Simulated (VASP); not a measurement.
Computed with PBE GGA, VASP's PBE PAW potentials (set 64) (plane waves; VASP).

The input files of a VASP run:

INCAR:
```
# general
SYSTEM  = InSb
PREC    = Accurate
ENCUT   = 400
LREAL   = .False.
LASPH   = .True.
NELECT  = 18.1

# electronic loop
EDIFF   = 1E-6
NELM    = 100
ALGO    = Normal
LMAXMIX = 4

# smearing
ISMEAR  = 0
SIGMA   = 0.05

# functional
GGA     = PE

# ions
ISIF    = 2

# output
LWAVE   = .False.
LCHARG  = .False.
```

File KPOINTS:
```
Automatic mesh
0
Gamma
6 6 6
0 0 0
```

**POSCAR**
```
InSb
1
    0.0000000000     3.2400000000     3.2400000000
    3.2400000000     0.0000000000     3.2400000000
    3.2400000000     3.2400000000     0.0000000000
In Sb
1 1
Direct
  0.0000000000   0.0000000000   0.0000000000
  0.2500000000   0.2500000000   0.2500000000
```

POTCAR, in this order: In_d Sb (PBE.64 set). Program: vasp_std.

What VASP printed:

**OUTCAR**
```
 ion  position               nearest neighbor table
   1  0.000  0.000  0.000-   2 2.81   2 2.81   2 2.81   2 2.81
   2  0.250  0.250  0.250-   1 2.81   1 2.81   1 2.81   1 2.81
  LATTYP: Found a face centered cubic cell.
 ALAT       =     6.4800000000
 Subroutine PRICEL returns:
 Original cell was already a primitive cell.
 Subroutine GETGRP returns: Found 24 space group operations
The static configuration has the point symmetry T_d .
The dynamic configuration has the point symmetry T_d .
 Subroutine INISYM returns: Found 24 space group operations
 Subroutine IBZKPT returns following result:
 Found     16 irreducible k-points:

 Following reciprocal coordinates:
            Coordinates               Weight
  0.000000  0.000000  0.000000      1.000000
  0.166667  0.000000  0.000000      8.000000
  0.333333  0.000000  0.000000      8.000000
  0.500000  0.000000  0.000000      4.000000
  0.166667  0.166667  0.000000      6.000000
  0.333333  0.166667  0.000000     24.000000
  0.500000  0.166667  0.000000     24.000000
 -0.333333  0.166667  0.000000     24.000000
 -0.166667  0.166667  0.000000     12.000000
  0.333333  0.333333  0.000000      6.000000
  0.500000  0.333333  0.000000     24.000000
 -0.333333  0.333333  0.000000     12.000000
  0.500000  0.500000  0.000000      3.000000
  0.500000  0.333333  0.166667     24.000000
 -0.333333  0.333333  0.166667     24.000000
 -0.333333  0.500000  0.166667     12.000000
   k-points           NKPTS =     16   k-points in BZ     NKDIM =     16   number of bands    NBANDS=     13
   number of dos      NEDOS =    301   number of ions     NIONS =      2
   total plane-waves  NPLWV =  27000
   dimension x,y,z NGX =    30 NGY =   30 NGZ =   30
   dimension x,y,z NGXF=    60 NGYF=   60 NGZF=   60
   ions per type =               1   1
   PREC   = accura    normal or accurate (medium, high low for compatibility)
   ISTART =      0    job   : 0-new  1-cont  2-samecut
   ICHARG =      2    charge: 1-file 2-atom 10-const
   ISPIN  =      1    spin polarized calculation?
   LNONCOLLINEAR =      F non collinear calculations
   LSORBIT =      F    spin-orbit coupling
   INIWAV =      1    electr: 0-lowe 1-rand  2-diag
   ENCUT  =  400.0 eV  29.40 Ry    5.42 a.u.   7.47  7.47  7.47*2*pi/ulx,y,z
   NELM   =    100;   NELMIN=  2; NELMDL= -5     # of ELM steps
   EDIFF  = 0.1E-05   stopping-criterion for ELM
   LREAL  =      F    real-space projection
   NLSPLINE    = F    spline interpolate recip. space projectors
   LMAXMIX     =    4 max onsite mixed and CHGCAR
   VOSKOWN=      0    Vosko Wilk Nusair interpolation
   EDIFFG = 0.1E-04   stopping-criterion for IOM
   NSW    =      0    number of steps for IOM
   NBLOCK =      1;   KBLOCK =      1    inner block; outer block
   IBRION =     -1    ionic relax: 0-MD 1-quasi-New 2-CG
   NFREE  =      0    steps in history (QN), initial steepest desc. (CG)
   ISIF   =      2    stress and relaxation
   ISYM   =      2    0-nonsym 1-usesym 2-fastsym
   TEIN   =    0.0    initial temperature
   TEBEG  =    0.0;   TEEND  =   0.0 temperature during run
   SMASS  =  -3.00    Nose mass-parameter (am)
   PSTRESS=    0.0 pullay stress
   NELECT =      18.1000    total number of electrons
   EFERMI =   0.00;   METHOD = LEGACY
   ISMEAR =     0;   SIGMA  =   0.05  broadening in eV -4-tet -1-fermi 0-gaus
   IALGO  =     38    algorithm
   LDIAG  =      T    sub-space diagonalisation (order eigenvalues)
   IMIX   =      4    mixing-type and parameters
     AMIX     =   0.40;   BMIX     =  1.00
     AMIX_MAG =   1.60;   BMIX_MAG =  1.00
     AMIN     =   0.10
   GGA     = PE    functional components
   VOSKOWN =     0    Vosko Wilk Nusair interpolation
   LHFCALC =     F    Hartree Fock is set to
...
```

### OSZICAR
```
       N       E                     dE             d eps       ncg     rms          rms(c)
DAV:   1     0.103527447478E+03    0.10353E+03   -0.70870E+03   416   0.113E+03
DAV:   2     0.640756832118E+00   -0.10289E+03   -0.10100E+03   441   0.294E+02
DAV:   3    -0.626456758784E+01   -0.69053E+01   -0.66929E+01   536   0.816E+01
DAV:   4    -0.644391106659E+01   -0.17934E+00   -0.17929E+00   536   0.162E+01
DAV:   5    -0.644873266272E+01   -0.48216E-02   -0.48215E-02   561   0.206E+00    0.422E+00
DAV:   6    -0.633315158643E+01    0.11558E+00   -0.18918E-01   551   0.696E+00    0.248E+00
DAV:   7    -0.631733804608E+01    0.15814E-01   -0.84894E-02   547   0.313E+00    0.667E-01
DAV:   8    -0.631820398350E+01   -0.86594E-03   -0.87256E-03   558   0.130E+00    0.285E-01
DAV:   9    -0.631876889567E+01   -0.56491E-03   -0.91949E-04   476   0.370E-01    0.684E-02
DAV:  10    -0.631885448767E+01   -0.85592E-04   -0.76730E-05   499   0.781E-02    0.306E-02
DAV:  11    -0.631888626889E+01   -0.31781E-04   -0.57771E-05   451   0.827E-02    0.160E-02
DAV:  12    -0.631888660451E+01   -0.33563E-06   -0.22184E-06   371   0.282E-02
   1 F= -.63188866E+01 E0= -.63184497E+01  d E =-.873859E-03
```

**OUTCAR**
```
------------------------ aborting loop because EDIFF is reached ----------------------------------------
  FORCE on cell =-STRESS in cart. coord.  units (eV):
  Direction    XX          YY          ZZ          XY          YZ          ZX
  --------------------------------------------------------------------------------------
  Total        2.5595762      2.5595762      2.5595762      0.0000000     -0.0000000     -0.0000000
  in kB       60.2856054     60.2856054     60.2856054      0.0000000     -0.0000000     -0.0000000
  external PRESSURE =      60.2856054 kB  Pullay stress =       0.0000000 kB
  volume of cell :       68.02
      direct lattice vectors                 reciprocal lattice vectors
     0.000000000  3.240000000  3.240000000    -0.154320988  0.154320988  0.154320988
     3.240000000  0.000000000  3.240000000     0.154320988 -0.154320988  0.154320988
     3.240000000  3.240000000  0.000000000     0.154320988  0.154320988 -0.154320988
  FREE ENERGIE OF THE ION-ELECTRON SYSTEM (eV)
  ---------------------------------------------------
  free  energy   TOTEN  =        -6.3188866045 eV

  energy  without entropy=       -6.3180127458  energy(sigma->0) =       -6.31844968
```
(Selected blocks of OUTCAR.)

### OUTCAR
```
 val. band max:        5.7780727646   @ k =   0.3333   0.0000   0.0000

 cond. band min:       6.0713262731   @ k =   0.1667   0.0000   0.0000


 Fermi energy:         5.7992067825

 k-point     1 :       0.0000    0.0000    0.0000
  band No.  band energies     occupation
      1      -9.4759      2.00000
      2      -9.4759      2.00000
      3      -9.4759      2.00000
      4      -9.3907      2.00000
      5      -9.3907      2.00000
      6      -5.6178      2.00000
      7       4.9070      2.00000
      8       5.1018      2.00000
      9       5.1018      2.00000
     10       5.1018      2.00000
     11       8.0403      0.00000
     12       8.0403      0.00000
     13       8.0403      0.00000

 k-point     2 :       0.1667    0.0000    0.0000
  band No.  band energies     occupation
      1      -9.4880      2.00000
      2      -9.4704      2.00000
      3      -9.4704      2.00000
      4      -9.3910      2.00000
      5      -9.3910      2.00000
      6      -5.3682      2.00000
      7       2.6355      2.00000
      8       4.7642      2.00000
      9       4.7642      2.00000
     10       6.0713      0.00000
     11       8.4957      0.00000
     12       8.4957      0.00000
     13       8.7968      0.00000

 k-point     3 :       0.3333    0.0000    0.0000
  band No.  band energies     occupation
      1      -9.5118      2.00000
      2      -9.4609      2.00000
      3      -9.4609      2.00000
      4      -9.3902      2.00000
      5      -9.3902      2.00000
      6      -4.7214      2.00000
      7       0.4772      2.00000
      8       4.2818      2.00000
      9       4.2818      2.00000
     10       5.7781      1.45000
     11       8.8926      0.00000
     12       8.8926      0.00000
     13      10.8728      0.00000

 k-point     4 :       0.5000    0.0000    0.0000
  band No.  band energies     occupation
      1      -9.5235      2.00000
      2      -9.4570      2.00000
      3      -9.4570      2.00000
...
```

The cell is charged (0.1 extra electron), with a uniform compensating background. Its total energy and pressure therefore depend on the arbitrary zero of the average potential: they can't be compared directly with the neutral cell's, and the pressure doesn't measure how far the lattice is from equilibrium. The run is metallic: the printed valence band maximum and conduction band minimum both belong to the partly filled band 10, so their difference is no band gap. Unless said otherwise, spin-orbit coupling is left out, though it shifts the bands of the heavy elements here.

The compound is InSb in the zinc blende structure. The cell was not relaxed at this level. The run is one of a series of settings (NELECT = 18.1 against the base run), some of them coarse on purpose.
